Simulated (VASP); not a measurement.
Data:

```xyz
12
Lattice="3.6710 0.0000 0.0000 0.0000 4.8013 0.0000 0.0000 0.0000 6.9665" Properties=species:S:1:pos:R:3 pbc="T T T"
Co     0.9178     2.5821     5.4388
Co     0.9178     0.1815     5.0110
Co     2.7533     2.2192     1.5277
Co     2.7533     4.6198     1.9555
Co     0.9178     0.8353     0.4526
Co     0.9178     3.2359     3.0307
Co     2.7533     3.9660     6.5139
Co     2.7533     1.5654     3.9358
Si     0.9178     3.3610     0.7319
Si     0.9178     0.9603     2.7513
Si     2.7533     1.4403     6.2346
Si     2.7533     3.8410     4.2151
```
The run started spin-polarised and ended ferromagnetic.

The numbers are results of PBEsol GGA, VASP's PBE PAW potentials (set 64) (plane waves; VASP), not measurements. Numerical set-up: 400 eV cut-off, Gaussian smearing of 0.050 eV, potentials Co Si.

High-symmetry points, in reciprocal coordinates of this cell: Γ (0, 0, 0), X (0, 0.5, 0), S (-0.5, 0.5, 0), Y (-0.5, 0, 0), Z (0, 0, 0.5), U (0, 0.5, 0.5), R (-0.5, 0.5, 0.5), T (-0.5, 0, 0.5).

Give the spin-up energies of bands 37 to 50 at the high-symmetry points, in eV from the Fermi level.

```json
[
 {"band": "37", "Γ": "-0.85", "X": "-0.90", "S": "-1.04", "Y": "-1.09", "Z": "-0.77", "U": "-0.82", "R": "-1.06", "T": "-1.09"},
 {"band": "38", "Γ": "-0.84", "X": "-0.90", "S": "-1.04", "Y": "-1.09", "Z": "-0.77", "U": "-0.82", "R": "-1.06", "T": "-1.09"},
 {"band": "39", "Γ": "-0.76", "X": "-0.52", "S": "-1.04", "Y": "-0.90", "Z": "-0.62", "U": "-0.46", "R": "-1.06", "T": "-0.98"},
 {"band": "40", "Γ": "-0.45", "X": "-0.52", "S": "-1.04", "Y": "-0.90", "Z": "-0.62", "U": "-0.46", "R": "-1.06", "T": "-0.98"},
 {"band": "41", "Γ": "-0.43", "X": "-0.32", "S": "-0.55", "Y": "-0.90", "Z": "-0.21", "U": "-0.39", "R": "-0.68", "T": "-0.86"},
 {"band": "42", "Γ": "-0.41", "X": "-0.32", "S": "-0.55", "Y": "-0.90", "Z": "-0.21", "U": "-0.39", "R": "-0.68", "T": "-0.86"},
 {"band": "43", "Γ": "-0.26", "X": "-0.30", "S": "-0.55", "Y": "-0.50", "Z": "-0.17", "U": "-0.06", "R": "-0.68", "T": "-0.42"},
 {"band": "44", "Γ": "-0.19", "X": "-0.30", "S": "-0.55", "Y": "-0.50", "Z": "-0.17", "U": "-0.06", "R": "-0.68", "T": "-0.42"},
 {"band": "45", "Γ": "-0.09", "X": "-0.07", "S": "0.21", "Y": "-0.04", "Z": "-0.05", "U": "0.51", "R": "0.24", "T": "-0.08"},
 {"band": "46", "Γ": "-0.05", "X": "-0.07", "S": "0.21", "Y": "-0.04", "Z": "-0.05", "U": "0.51", "R": "0.24", "T": "-0.08"},
 {"band": "47", "Γ": "0.40", "X": "2.22", "S": "0.21", "Y": "-0.02", "Z": "0.55", "U": "1.07", "R": "0.24", "T": "0.45"},
 {"band": "48", "Γ": "0.87", "X": "2.22", "S": "0.21", "Y": "-0.02", "Z": "0.55", "U": "1.07", "R": "0.24", "T": "0.45"},
 {"band": "49", "Γ": "1.70", "X": "2.96", "S": "1.03", "Y": "1.80", "Z": "1.18", "U": "2.79", "R": "1.54", "T": "0.62"},
 {"band": "50", "Γ": "2.07", "X": "2.96", "S": "1.03", "Y": "1.80", "Z": "1.18", "U": "2.79", "R": "1.54", "T": "0.62"}
]
```

Give the spin-down energies of bands 37 to 50 at the high-symmetry points, in eV from the Fermi level.

```
band      Γ      X      S      Y      Z      U      R      T
----  -----  -----  -----  -----  -----  -----  -----  -----
37    -0.70  -0.69  -0.84  -0.90  -0.60  -0.56  -0.88  -0.93
38    -0.66  -0.69  -0.84  -0.90  -0.60  -0.56  -0.88  -0.93
39    -0.60  -0.31  -0.84  -0.70  -0.47  -0.23  -0.88  -0.75
40    -0.29  -0.31  -0.84  -0.70  -0.47  -0.23  -0.88  -0.75
41    -0.25  -0.12  -0.35  -0.69  -0.03  -0.22  -0.46  -0.66
42    -0.20  -0.12  -0.35  -0.69  -0.03  -0.22  -0.46  -0.66
43    -0.04  -0.05  -0.35  -0.28   0.14   0.27  -0.46  -0.18
44     0.16  -0.05  -0.35  -0.28   0.14   0.27  -0.46  -0.18
45     0.27   0.27   0.46   0.26   0.18   0.74   0.52   0.23
46     0.27   0.27   0.46   0.26   0.18   0.74   0.52   0.23
47     0.62   2.39   0.46   0.30   0.84   1.22   0.52   0.69
48     1.18   2.39   0.46   0.30   0.84   1.22   0.52   0.69
49     1.84   3.02   1.28   1.98   1.38   2.92   1.73   0.87
50     2.23   3.02   1.28   1.98   1.38   2.92   1.73   0.87
```

It has no gap at this level: it comes out as a metal or semimetal.

The compound is Co2Si in the sg62 structure. It was relaxed first, which changed the volume by -6 %.
